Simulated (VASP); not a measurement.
A convergence study with VASP on CdS (zinc blende): a few settings are varied, all else stays as given below, so the limit is that of these other settings. The cell's lengths are 1 % over those of the tabulated start and one atom is moved, so it is off equilibrium.

```xyz
2
Lattice="0.0000 2.9391 2.9391 2.9391 0.0000 2.9391 2.9391 2.9391 0.0000" Properties=species:S:1:pos:R:3 pbc="T T T"
Cd     0.0000     0.0000     0.0000
S      1.5301     1.4695     1.4695
```

These are PBE GGA, VASP's PBE PAW potentials (set 64) (plane waves; VASP) values and carry that method's errors. The last row used: 900 eV cut-off, 7×7×7 Γ-centred mesh, Gaussian smearing of 0.050 eV, potentials Cd S_h.

Gaps are read on the run's mesh, which can miss a band edge. Energies of different potentials or hybrids have different zeros.

| setting | E (eV/atom) | pressure (GPa) | gap on the mesh (eV) | plane waves |
|---|---|---|---|---|
| ENCUT = 300, POTCAR Cd S | ? | ? | ? | 612 |
| ENCUT = 400, POTCAR Cd S | -3.0636 | 1.40 | 1.084 | 941 |
| ENCUT = 520, POTCAR Cd S | ? | 1.80 | 1.086 | 1383 |
| ENCUT = 700, POTCAR Cd S | -3.0650 | 1.81 | 1.087 | 2145 |
| ENCUT = 900, POTCAR Cd S | -3.0650 | 1.81 | 1.087 | 3128 |
| ENCUT = 300, POTCAR Cd_sv_GW S | -2.7819 | -50.92 | 1.065 | 612 |
| ENCUT = 400, POTCAR Cd_sv_GW S | -3.0929 | 1.17 | 1.078 | 941 |
| ENCUT = 520, POTCAR Cd_sv_GW S | -3.1014 | 0.27 | 1.082 | 1383 |
| ENCUT = 700, POTCAR Cd_sv_GW S | -3.1042 | 1.47 | 1.083 | 2145 |
| ENCUT = 900, POTCAR Cd_sv_GW S | -3.1039 | 1.40 | 1.083 | 3128 |
| ENCUT = 300, POTCAR Cd S_h | -3.0605 | 1.65 | 1.076 | 612 |
| ENCUT = 400, POTCAR Cd S_h | -3.0621 | 1.29 | 1.084 | 941 |
| ENCUT = 520, POTCAR Cd S_h | -3.0639 | 1.80 | 1.085 | 1383 |
| ENCUT = 700, POTCAR Cd S_h | -3.0642 | 1.84 | 1.086 | 2145 |
| ENCUT = 900, POTCAR Cd S_h | -3.0641 | 1.83 | 1.086 | 3128 |

What belongs in the gaps?

- ENCUT = 520, POTCAR Cd S, E (eV/atom): -3.0649
- ENCUT = 300, POTCAR Cd S, E (eV/atom): -3.0617
- ENCUT = 300, POTCAR Cd S, pressure (GPa): 1.68
- ENCUT = 300, POTCAR Cd S, gap on the mesh (eV): 1.079

Left out are rungs that failed or repeat a setting and relaxations that didn't move; long series are thinned to 24 rows.

The compound is CdS in the zinc blende structure, a metastable form; wurtzite is the usual one. The cell was not relaxed at this level, it is distorted from the ideal structure.
